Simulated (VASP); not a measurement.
# Hf2NO2 in VASP: notebook, part 2 of 2

VASP 6.6.1. The steps go on from the part before.

### 3 Single point, PBE+D3(BJ)+U

This run uses another cell than the first one.

Contents of INCAR:

```
SYSTEM = Hf2NO2
PREC = Accurate
ENCUT = 520
EDIFF = 1E-6
ISMEAR = 0
SIGMA = 0.1
LREAL = .False.
LASPH = .True.
NELM = 200
ALGO = Normal
ISIF = 2
LWAVE = .False.
LCHARG = .False.
LMAXMIX = 4
LDAU = .True.
LDAUTYPE = 2
LDAUL = 2 -1 -1
LDAUU = 6 0 0
LDAUJ = 0 0 0
LDAUPRINT = 1
LDIPOL = .True.
IDIPOL = 3
DIPOL = 0.5 0.5 0.500
GGA = PE
IVDW = 12
NBANDS = 26
GGA_COMPAT = .False.
NELMDL = -8
```

Contents of KPOINTS:

```
regular mesh
0
Gamma
  15 15 1
  0 0 0
```

Contents of POSCAR:

```
Hf2NO2
1.0
    3.1822916463      0.0000000000      0.0000000000
   -1.5911458231      2.7559454079      0.0000000000
    0.0000000000      0.0000000000     34.0000000000
Hf N O
2 1 2
Direct
    0.3333333333      0.6666666667      0.5427417036
    0.6666666667      0.3333333333      0.4572582964
    0.0000000000      0.0000000000      0.5000000000
    0.0000000000      0.0000000000      0.5743710827
    0.0000000000      0.0000000000      0.4256289173
```

Potentials or basis: VASP PAW PBE potentials, release 64 (Hf_pv, N, O).

The run is started by

```
> cat potpaw_PBE.64/Hf_pv/POTCAR potpaw_PBE.64/N/POTCAR potpaw_PBE.64/O/POTCAR > POTCAR
> mpirun -np 1 vasp_std > vasp.out
```

OUTCAR:

```text
SYSTEM = Hf2NO2
   PREC = Accurate
   ENCUT = 520
   EDIFF = 1E-6
   ISMEAR = 0
   LREAL = .False.
   LASPH = .True.
   NELM = 200
   ISIF = 2
   GGA = PE
   IVDW = 12
   NELMDL = -8
 IVDW          = 12

 ion  position               nearest neighbor table
   1  0.333  0.667  0.543-   4 2.13   4 2.13   4 2.13   3 2.34   3 2.34   3 2.34   2 3.44   2 3.44
                             2 3.44
   2  0.667  0.333  0.457-   5 2.13   5 2.13   5 2.13   3 2.34   3 2.34   3 2.34   1 3.44   1 3.44
                             1 3.44
   3  0.000  0.000  0.500-   1 2.34   2 2.34   1 2.34   2 2.34   2 2.34   1 2.34
   4  0.000  0.000  0.574-   1 2.13   1 2.13   1 2.13
   5  0.000  0.000  0.426-   2 2.13   2 2.13   2 2.13

  LATTYP: Found a hexagonal cell.
 ALAT       =     3.1822916463
 C/A-ratio  =    10.6841244546

  Lattice vectors:

 A1 = (   3.1822916463,   0.0000000000,   0.0000000000)
 A2 = (  -1.5911458231,   2.7559454079,   0.0000000000)
 A3 = (   0.0000000000,   0.0000000000,  34.0000000000)

Analysis of symmetry for initial positions (statically):
=====================================================================
 Subroutine PRICEL returns:
 Original cell was already a primitive cell.

 Routine SETGRP: Setting up the symmetry group for a
[... 258 lines left out ...]
      3     -35.6142      2.00000
      4     -35.6142      2.00000
      5     -35.5994      2.00000
      6     -35.5994      2.00000
[... 685 lines left out ...]
     25       3.2078      0.00000
     26       3.5167      0.00000

 [... further k-points ...]

------------------------ aborting loop because EDIFF is reached ----------------------------------------

 vacuum level on the upper side and lower side of the slab       (xc-potential included)        -0.007        -0.007

 Edisp (eV)   -0.94298

 E8    (eV) :    -0.4449

  FORCE on cell =-STRESS in cart. coord.  units (eV):
  Direction    XX          YY          ZZ          XY          YZ          ZX
  --------------------------------------------------------------------------------------
  -------------------------------------------------------------------------------------
  Total       3.13565     3.13565     2.60882     0.00000     0.00000     0.00000
  in kB      16.84800    16.84800    14.01735     0.00000     0.00000     0.00000
  external pressure =       15.90 kB  Pullay stress =        0.00 kB

 VOLUME and BASIS-vectors are now :
 -----------------------------------------------------------------------------
  energy-cutoff  :      520.00
  volume of cell :      298.19
      direct lattice vectors                 reciprocal lattice vectors
     3.182291646  0.000000000  0.000000000     0.314238955  0.181425945  0.000000000
    -1.591145823  2.755945408  0.000000000     0.000000000  0.362851890  0.000000000
     0.000000000  0.000000000 34.000000000     0.000000000  0.000000000  0.029411765

 POSITION                                       TOTAL-FORCE (eV/Angst)
 -----------------------------------------------------------------------------------
     -0.00000      1.83730     18.45322        -0.000000     -0.000000     -0.307767
      1.59115      0.91865     15.54678         0.000000      0.000000      0.307767
      0.00000      0.00000     17.00000         0.000000      0.000000      0.000000
      0.00000      0.00000     19.52862        -0.000000      0.000000      0.711638
      0.00000      0.00000     14.47138         0.000000     -0.000000     -0.711638
 -----------------------------------------------------------------------------------
    total drift:                               -0.000000      0.000000      0.000000

  FREE ENERGIE OF THE ION-ELECTRON SYSTEM (eV)
  ---------------------------------------------------
  free  energy   TOTEN  =       -43.3089337981 eV

  energy  without entropy=      -43.2975931146  energy(sigma->0) =      -43.30326346

 vacuum level on the upper side and lower side of the slab         2.477         2.477
```

OSZICAR:

```text
N       E                     dE             d eps       ncg     rms          rms(c)
DAV:   1     0.274970876065E+03    0.27497E+03   -0.17565E+04  1740   0.109E+03
DAV:   2    -0.149881267636E+02   -0.28996E+03   -0.28203E+03  2004   0.264E+02
DAV:   3    -0.521070140261E+02   -0.37119E+02   -0.36925E+02  1660   0.911E+01
[... 18 lines left out ...]
DAV:  22    -0.423659286259E+02   -0.15514E-04   -0.18450E-07  1368   0.246E-03    0.606E-03
DAV:  23    -0.423659412927E+02   -0.12667E-04   -0.28256E-07  1294   0.180E-03    0.551E-04
DAV:  24    -0.423659481940E+02   -0.69013E-05   -0.15442E-07  1252   0.119E-03    0.180E-03
DAV:  25    -0.423659525023E+02   -0.43083E-05   -0.14536E-07  1208   0.911E-04    0.809E-04
DAV:  26    -0.423659533758E+02   -0.87343E-06   -0.21176E-08  1168   0.516E-04
   1 F= -.43308934E+02 E0= -.43303263E+02  d E =-.113407E-01
```

stdout:

```text
POSCAR found type information on POSCAR HfN O
 POSCAR found :  3 types and       5 ions
 scaLAPACK will be used
 LDA part: xc-table for (Slater+PW92), standard interpolation
 POSCAR, INCAR and KPOINTS ok, starting setup
 FFT: planning ... GRIDC
 FFT: planning ... GRID_SOFT
 FFT: planning ... GRID
 WAVECAR not read
 entering main loop
```

Wall time 7.4 min (1 thread of Oxide Virtual Turin-like, shared host); peak memory 0.48 GiB.

Results:

| Item | Value |
| --- | --- |
| Free energy | -43.3089 eV |
| Largest force | 0.712 eV/Å |
| Band gap on the k mesh | zero (an odd number of electrons rules out a gap without spin polarisation) |
| Dispersion energy per atom | -0.189 eV |

Forces in eV/Å, atoms in the order of the input:
```
Hf   0.000  0.000 -0.308
Hf   0.000  0.000  0.308
N    0.000  0.000  0.000
O    0.000  0.000  0.712
O    0.000  0.000 -0.712
```

Levels at points of the mesh, in eV from the Fermi level:
| k point | band 16 | band 17 | band 18 | band 19 | band 20 | band 21 |
| --- | --- | --- | --- | --- | --- | --- |
| (0.00, 0.00, 0.00) | -3.07 | -3.07 | -2.23 | 0.75 | 2.27 | 2.78 |

Eigenvalues of the final occupation matrices:
| site | spin | trace | eigenvalues |
| --- | --- | --- | --- |
| site 1 d | 1 | 0.68 | 0.09 0.12 0.12 0.17 0.17 |
| site 1 d | 2 | 0.68 | 0.09 0.12 0.12 0.17 0.17 |
| site 2 d | 1 | 0.68 | 0.09 0.12 0.12 0.17 0.17 |
| site 2 d | 2 | 0.68 | 0.09 0.12 0.12 0.17 0.17 |

Caveat: spin-orbit coupling is left out, which moves the levels of the heavy elements; an odd number of electrons without spin polarisation forces a metal; a magnetic or distorted state may lie lower; U without spin polarisation on a metal has little footing.
